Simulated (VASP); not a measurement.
Energy against volume of K$_{2}$S (antifluorite). Method: PBE GGA with D3 dispersion (Becke-Johnson damping), VASP's PBE PAW potentials (set 64) (plane waves; VASP 6.6.1). Numerical set-up: 520 eV cut-off, 5×5×5 Γ-centred mesh, Gaussian smearing of 0.050 eV, potentials K_sv S.

```csv
V (Å³/atom),E (eV/atom)
31.871,-3.35185
32.857,-3.35445
33.843,-3.35317
34.828,-3.34857
```

**Question.** Fit these four points and predict the energy of the run at 30.886 Å³/atom.

**Answer.** A cubic in V^(−2/3), the third-order Birch-Murnaghan form, passes through the four points with V0 = 33.00 Å³/atom and B0 = 21 GPa, and gives -3.3447 eV/atom there. The run gave -3.3447 eV/atom, -0.0 meV/atom from the fit; all five points give B0 = 21 GPa.

The compound is K2S in the antifluorite structure. It was relaxed first.
